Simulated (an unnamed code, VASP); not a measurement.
## K4MgSF4 (MgS (1) / KF (4)): VASP beside the unnamed code

Aim: how closely do two programs agree when they are given the same cell, functional and k mesh? The structure shown is the end of the unnamed-code relaxation below.

Main program and level: unnamed code; plane waves, with VASP 6.6.1 beside it; single point at PBE.

## Step 1: The structure

The cell holds 10 atoms: 1 S, 1 Mg, 4 F and 4 K. Its edges and angles: a = 3.833 Å, b = 3.833 Å, c = 13.672 Å, α = 81.9°, β = 81.9°, γ = 90.0°. It derives from  (MgS/KF). The structure's axis is c.

As a file:

```cif
data_structure
_symmetry_space_group_name_H-M 'P 1'
_symmetry_Int_Tables_number 1
_cell_length_a 3.8330
_cell_length_b 3.8330
_cell_length_c 13.6717
_cell_angle_alpha 81.942
_cell_angle_beta 81.942
_cell_angle_gamma 90.000
_cell_volume 196.88
loop_
_atom_site_label
_atom_site_type_symbol
_atom_site_fract_x
_atom_site_fract_y
_atom_site_fract_z
_atom_site_occupancy
S1 S 0.00000 0.00000 0.00000 1
Mg2 Mg 0.50000 0.50000 0.00000 1
F3 F 0.40737 0.40737 0.18526 1
F4 F 0.79653 0.79653 0.40694 1
F5 F 0.20347 0.20347 0.59306 1
F6 F 0.59263 0.59263 0.81474 1
K7 K 0.89440 0.89440 0.21121 1
K8 K 0.30094 0.30094 0.39812 1
K9 K 0.69906 0.69906 0.60188 1
K10 K 0.10560 0.10560 0.78879 1
```

## Step 2: unnamed code: relaxation, PBE

The unnamed code runs on its default PAW (the set named soft_2) files.

This run makes the geometry at which the two programs are then compared.

input.yaml

```yaml
crystal:
  lattice:
    - [3.833, 0.0, 0.0]
    - [0.0, 3.833, 0.0]
    - [1.9165, 1.9165, 13.4003798438]
  atoms:
    - { symbol: S, position: [0.0, 0.0, 0.0] }
    - { symbol: Mg, position: [0.5, 0.5, 0.0] }
    - { symbol: F, position: [0.4016614731, 0.4016614731, 0.1966770539] }
    - { symbol: K, position: [-0.0983385269, -0.0983385269, 0.1966770539] }
    - { symbol: F, position: [-0.1994461756, -0.1994461756, 0.3988923513] }
    - { symbol: K, position: [0.3005538244, 0.3005538244, 0.3988923513] }
    - { symbol: F, position: [0.1994461756, 0.1994461756, 0.6011076487] }
    - { symbol: K, position: [-0.3005538244, -0.3005538244, 0.6011076487] }
    - { symbol: F, position: [-0.4016614731, -0.4016614731, 0.8033229461] }
    - { symbol: K, position: [0.0983385269, 0.0983385269, 0.8033229461] }
kpoints:
  mp_grid: { grid: [6, 6, 2] }
scf:
  occupations: { method: fixed }
  max_iter: 120
hamiltonian:
  xc: pbe
output:
  eigenvalues: false
  forces: true
relax:
  f_tol: 0.02
  max_steps: 40
```

On the command line:

```bash
$ dft run input.yaml --threads 4 --pin off --max-ram 10240MiB --backend cpu --events-out ev --progress --plain --runs-dir out
```

Numbers of over 12 decimals in the logs are rounded to 6 here.

Output:

```text
Warning: crystal.symmetry: narrowed to the stabiliser of the k-point mesh — unitary ops 16 → 4; excluded 12 operations that carry a point of the 6×6×2 mesh (shift [0, 0, 0]) off the mesh (the run samples exactly the mesh kpoints.mp_grid names, as under crystal.symmetry.detect: false, and its converged state has the mesh's symmetry, not the crystal's; ε∞, the Born charges and the force constants of a linear response (`dielectric:` by the response, `phonons.method: dfpt`) are averaged over those of the crystal's operations that the state keeps within a tolerance, where `mesh_tensors`, `unaveraged_element` or `gamma_mean_max_change_ev_ang2` stands beside them; [rest of the remark cut]
settings of this run that can trade accuracy for cost: output.eigenvalues: false. Do not mix this run's numbers with those of runs without the same settings; the input reference describes each key
Engine: dft, aarch64-unknown-linux-gnu
Pseudopotentials: kind: paw
Pseudopotential: S, paw, valence charge 6, recommended cutoff 420 eV (normal), S.paw
Pseudopotential: Mg, paw, valence charge 10, recommended cutoff 420 eV (normal), Mg.paw
Pseudopotential: F, paw, valence charge 7, recommended cutoff 420 eV (normal), F.paw
Pseudopotential: K, paw, valence charge 9, recommended cutoff 420 eV (normal), K.paw
Functional definition: PBE
  parameter kappa = 0.804
  parameter beta = 0.066725
  exchange = pbe_x(kappa = kappa, mu = beta*pi^2/3)
  correlation = pbe_c(beta = beta)
Crystal: 10 atoms, lattice volume = 196.877 Å³
Basis set: ecut = 420 eV, 3873 PW (Γ), exchange–correlation on 54×54×192 points (8 copies of the dense FFT grid, shifted against one another)
Bands: 50, of which v1, the nominal top of the filled ones, is band 40 counted from 1 (39 counted from 0)
Symmetry: 4 space group operations
k-points: 26 of 72
Non-local potential: S, projectors of the file, l = 0: 2, l = 1: 2, l = 2: 2
Non-local potential: Mg, projectors of the file, l = 0: 3, l = 1: 2, l = 2: 1
Non-local potential: F, projectors of the file, l = 0: 2, l = 1: 2, l = 2: 1
Non-local potential: K, projectors of the file, l = 0: 3, l = 1: 2, l = 2: 2
PAW form: soft (Blöchl's): semilocal exchange-correlation on the pseudo side does not see the compensation charge
PAW one-centre angular grid: S, 110 points (default); XC on 64 Gauss nodes
PAW one-centre angular grid: Mg, 110 points (default); XC on 64 Gauss nodes
PAW one-centre angular grid: F, 110 points (default); XC on 64 Gauss nodes
PAW one-centre angular grid: K, 110 points (default); XC on 64 Gauss nodes
Initial density: superposition of atomic densities (neutral atoms: chi_scale 0, normalization atom), corrected by the library's trained network
Initial wavefunctions: pseudopotential atomic-orbital guess
Functional: x = pbe(κ = 0.804, μ = 0.219515), c = pbe(β = 0.066725)
SCF iter   1: F=—  HF=-12222.634697 eV  |F-HF|=—  |Δ(HF+E_count)|=         —  Δρ=1.25e-3  dr2=2.54e-3  ethr=1.77e-3  ⟨swp⟩=4.8  Hψ=4884  notcnv=0  defer=188
preconditioner: auto → Resta (q_TF=auto, 2.348 Å⁻¹)  ε∞=3.0  [insulator: Δε(μ)=2.603 eV  Ē_g=15.027 eV  n_scr=46 (ndim 8)  ℏωp=21.2 eV  f_vac=0.098  ε∞_Penn≈3.0]
SCF iter   2: F=—  HF=-12222.633195 eV  |F-HF|=—  |Δ(HF+E_count)|=   1.50e-3  Δρ=5.68e-4  dr2=6.06e-4  ethr=3.18e-6  ⟨swp⟩=2.1  Hψ=2626  notcnv=0  defer=208
SCF iter   3: F=—  HF=-12222.633335 eV  |F-HF|=—  |Δ(HF+E_count)|=   1.40e-4  Δρ=3.11e-4  dr2=1.59e-4  ethr=7.57e-7  ⟨swp⟩=2.2  Hψ=2090  notcnv=0  defer=181
automatic band count: iteration 3 solves 49 bands in place of 50: the levels show a gap, and the empty bands left out lie too high to hold charge; the band table lists the bands solved (type scf.n_extra_bands for more)
SCF iter   4: F=—  HF=-12222.633323 eV  |F-HF|=—  |Δ(HF+E_count)|=   1.25e-5  Δρ=9.54e-5  dr2=2.06e-5  ethr=1.99e-7  ⟨swp⟩=2.1  Hψ=2037  notcnv=0  defer=181
iter 5 did not close the SCF: its close was put off for the readings that it lacked (scf_convergence_deferred on its scf_iter line)
SCF iter   5: F=-12222.633325 eV  HF=-12222.633325 eV  |F-HF|=4.63e-8  |Δ(HF+E_count)|=   2.57e-6  Δρ=2.51e-5  dr2=1.57e-6  ethr=2.57e-8  ⟨swp⟩=2.0  Hψ=2225  notcnv=0  defer=181
SCF iter   6: F=-12222.633326 eV  HF=-12222.633326 eV  |F-HF|=1.38e-8  |Δ(HF+E_count)|=   4.12e-7  Δρ=8.74e-6  dr2=1.96e-7  ethr=1.97e-9  ⟨swp⟩=2.0  Hψ=3953  notcnv=0
SCF 1 converged in 6 iterations: F = -12222.633326 eV  dr2 = 1.96e-7
  greatest PAW one-centre occupation: 1.000 electrons in one spin orbital (limit 2), on the Mg atom at site 1 (counted from 0), in its partial waves of l = 0
relax step   1: F+E_penalty+E_count = -12222.63332567 eV  Δ(F+E_penalty+E_count) = +0.000e0 eV  max|allowed force component| = 1.915e0 eV/Å  Δτ_max = 0.0000 Å  (6 SCF iters, dr2 threshold 1.00e-5 eV, accepted)
[...]
relax step   2: F+E_penalty+E_count = -12223.07025329 eV  Δ(F+E_penalty+E_count) = -4.369e-1 eV  max|allowed force component| = 3.150e-1 eV/Å  Δτ_max = 0.1950 Å  (6 SCF iters, dr2 threshold 1.00e-4 eV, accepted)
[...]
relax step   3: F+E_penalty+E_count = -12223.09247167 eV  Δ(F+E_penalty+E_count) = -2.222e-2 eV  max|allowed force component| = 1.567e-1 eV/Å  Δτ_max = 0.0859 Å  (6 SCF iters, dr2 threshold 6.20e-6 eV, accepted)
[...]
relax step   4: F+E_penalty+E_count = -12223.10168969 eV  Δ(F+E_penalty+E_count) = -9.218e-3 eV  max|allowed force component| = 4.950e-2 eV/Å  Δτ_max = 0.0327 Å  (6 SCF iters, dr2 threshold 1.53e-6 eV, accepted)
[...]
relax step   5: F+E_penalty+E_count = -12223.10379910 eV  Δ(F+E_penalty+E_count) = -2.109e-3 eV  max|allowed force component| = 1.749e-2 eV/Å  Δτ_max = 0.0299 Å  (7 SCF iters, accepted)
SCF converged after 7 iterations
Free energy (F): -12223.103799 eV
Harris-Foulkes:  -12223.103799 eV  (|F-HF|=5.00e-9)
Internal energy: -12223.103799 eV  (E = F + TS)
E sigma→0 (E₀):  -12223.103799 eV
Fermi energy:    4.420276 eV
--- Per-component energies (eV) ---
  E_band       = -871.117679
  E_kinetic    = 2030.356361
  E_local      = -6243.369567  (includes V_loc(G=0)·N_el)
  E_nonlocal   = 467.119191
  E_hartree    = 2244.585084
  E_xc         = -991.656929
  E_vxc        = -1200.740671  (∫ρ·V_xc dr)
  E_paw        = -4822.245343  (= ΣΔE_a)
  E_vpaw       = -413.655794  (= ΣTr[D̂ρ^β])
  E_aug_tail   = 0.008224  (compensation charges beyond the density's cutoff)
  E_ewald      = -4907.900820
  E_smearing   = -0.000000  (= −TS)
  E_closure    = 0.000000  (closes the sum)
  Σ components = -12223.103799   (vs F -12223.103799, Δ=0.00e0)
--- Forces (eV/Å), atoms counted from 1 ---
  atom   1  S     -0.00000000    -0.00000000     0.00000000
  atom   2  Mg     0.00000000     0.00000000     0.00000000
  atom   3  F     -0.00000084    -0.00000084    -0.01748723
  atom   4  K     -0.00000013    -0.00000013     0.00247958
  atom   5  F      0.00000095     0.00000095    -0.00444999
  atom   6  K      0.00000092     0.00000092    -0.00710565
  atom   7  F     -0.00000095    -0.00000095     0.00444999
  atom   8  K     -0.00000092    -0.00000092     0.00710565
  atom   9  F      0.00000084     0.00000084     0.01748723
  atom  10  K      0.00000013     0.00000013    -0.00247958
  max |Σ_I F_I| component: 1.30e-18 eV/Å
--- Relaxed structure (5 steps of the walk, 5 accepted, 0 SCFs on fresh bases) ---
  F+E_penalty+E_count = -12223.10379910 eV   max|allowed force component| = 1.749e-2 eV/Å
  atoms:
    - { symbol: S, position: [0, 0, 0] }
    - { symbol: Mg, position: [0.500000, 0.500000, 0] }
    - { symbol: F, position: [0.407369, 0.407369, 0.185264] }
    - { symbol: K, position: [-0.105605, -0.105605, 0.211210] }
    - { symbol: F, position: [-0.203469, -0.203469, 0.406937] }
    - { symbol: K, position: [0.300940, 0.300940, 0.398121] }
    - { symbol: F, position: [0.203469, 0.203469, 0.593063] }
    - { symbol: K, position: [-0.300940, -0.300940, 0.601879] }
    - { symbol: F, position: [-0.407369, -0.407369, 0.814736] }
    - { symbol: K, position: [0.105605, 0.105605, 0.788790] }
settings of this run that can trade accuracy for cost: output.eigenvalues: false. Do not mix this run's numbers with those of runs without the same settings; the input reference describes each key
```

Wall time 12 s (4 threads of Arm Neoverse V2, shared host); peak memory 0.63 GiB.

## Step 3: VASP: single point, PBE

The same cell, functional and mesh now go to VASP, with its own data sets and cutoff.

Lines of VASP's logs that name or quote its potential files are left out.

INCAR

```
SYSTEM = K4MgSF4
PREC = Accurate
ENCUT = 520
EDIFF = 1E-06
NELM = 100
ISMEAR = 0
SIGMA = 0.01
LREAL = .FALSE.
ALGO = Normal
GGA = PE
NBANDS = 46
LORBIT = 11
LWAVE = .FALSE.
LCHARG = .FALSE.
KPAR = 4
ISIF = 2
```

POSCAR

```
K4MgSF4
1.0
    3.8330000000      0.0000000000      0.0000000000
    0.0000000000      3.8330000000      0.0000000000
    1.9165000000      1.9165000000     13.4003798438
S Mg F K
1 1 4 4
Direct
    0.0000000000      0.0000000000      0.0000000000
    0.5000000000      0.5000000000      0.0000000000
    0.4073685946      0.4073685946      0.1852635509
    0.7965311308      0.7965311308      0.4069374210
    0.2034688692      0.2034688692      0.5930625790
    0.5926314054      0.5926314054      0.8147364491
    0.8943952665      0.8943952665      0.2112097057
    0.3009397127      0.3009397127      0.3981209305
    0.6990602873      0.6990602873      0.6018790695
    0.1056047335      0.1056047335      0.7887902943
```

KPOINTS

```
Automatic mesh
0
Gamma
6 6 2
0 0 0
```

The projector-augmented-wave data sets are S, Mg, F and K_sv (PBE family, release 64).

On the command line:

```bash
$ mpirun -np 4 vasp_std
```

Output:

```text
[banner, memory and clock lines left out]
running    4 mpi-ranks, on    1 nodes
 distrk:  each k-point on    1 cores,    4 groups
 distr:  one band on    1 cores,    1 groups

 POSCAR found type information on POSCAR S MgF K
 POSCAR found :  4 types and      10 ions
 LDA part: xc-table for (Slater+PW92), standard interpolation
|                                                                             |
|           W    W    AA    RRRRR   N    N  II  N    N   GGGG   !!!           |
|           W    W   A  A   R    R  NN   N  II  NN   N  G    G  !!!           |
|           W    W  A    A  R    R  N N  N  II  N N  N  G       !!!           |
|           W WW W  AAAAAA  RRRRR   N  N N  II  N  N N  G  GGG   !            |
|           WW  WW  A    A  R   R   N   NN  II  N   NN  G    G                |
|           W    W  A    A  R    R  N    N  II  N    N   GGGG   !!!           |
|                                                                             |
|     Your reciprocal lattice and k-lattice belong to different lattice       |
|     classes:                                                                |
|                                                                             |
|        The reciprocal lattice is body-centered tetragonal,                  |
|        whereas your k-lattice is base-centered monoclinic.                  |
|                                                                             |
|     Results are often still useful ...                                      |
|                                                                             |

 POSCAR, INCAR and KPOINTS ok, starting setup
 FFT: planning ... GRIDC
 FFT: planning ... GRID_SOFT
 FFT: planning ... GRID
 WAVECAR not read
 entering main loop
       N       E                     dE             d eps       ncg     rms          rms(c)
DAV:   1     0.611605488466E+03    0.61161E+03   -0.36022E+04  1932   0.145E+03
DAV:   2     0.375201879787E+01   -0.60785E+03   -0.59352E+03  2354   0.406E+02
DAV:   3    -0.418160176025E+02   -0.45568E+02   -0.45384E+02  2312   0.107E+02
DAV:   4    -0.463231644423E+02   -0.45071E+01   -0.44972E+01  3416   0.198E+01
DAV:   5    -0.463783015052E+02   -0.55137E-01   -0.55133E-01  2574   0.272E+00    0.135E+01
DAV:   6    -0.409736714910E+02    0.54046E+01   -0.22440E+01  2190   0.200E+01    0.797E+00
DAV:   7    -0.408706136247E+02    0.10306E+00   -0.13248E+00  2650   0.463E+00    0.606E+00
DAV:   8    -0.408155250744E+02    0.55089E-01   -0.27572E-01  2180   0.306E+00    0.833E-01
DAV:   9    -0.408220135070E+02   -0.64884E-02   -0.44973E-02  2388   0.892E-01    0.259E-01
DAV:  10    -0.408264256077E+02   -0.44121E-02   -0.82254E-03  2616   0.375E-01    0.186E-01
DAV:  11    -0.408272735844E+02   -0.84798E-03   -0.78999E-04  2408   0.129E-01    0.663E-02
DAV:  12    -0.408276093397E+02   -0.33576E-03   -0.47845E-04  2118   0.120E-01    0.212E-02
DAV:  13    -0.408276002741E+02    0.90656E-05   -0.65806E-05  2800   0.400E-02    0.853E-03
DAV:  14    -0.408275910297E+02    0.92444E-05   -0.20607E-05  2412   0.253E-02    0.667E-03
DAV:  15    -0.408275831553E+02    0.78744E-05   -0.16690E-05  2306   0.270E-02    0.476E-03
DAV:  16    -0.408275841344E+02   -0.97909E-06   -0.51044E-06  2238   0.976E-03
   1 F= -.40827584E+02 E0= -.40827584E+02  d E =-.324256E-11
```

[end of part 1 of 2]

[Lines on the potential files, build, host, timing and source positions are cut from VASP's logs without a mark.]

[Logs are printed without paths, hosts, clocks, repeated set-up lines and the standing remarks that a program may print on its own settings, such as how far it seeks lower states.]

[Hosts, paths, dates, database ids (printed as entryN), source tags and the programs' standing remarks are cut or masked in the printed files.]
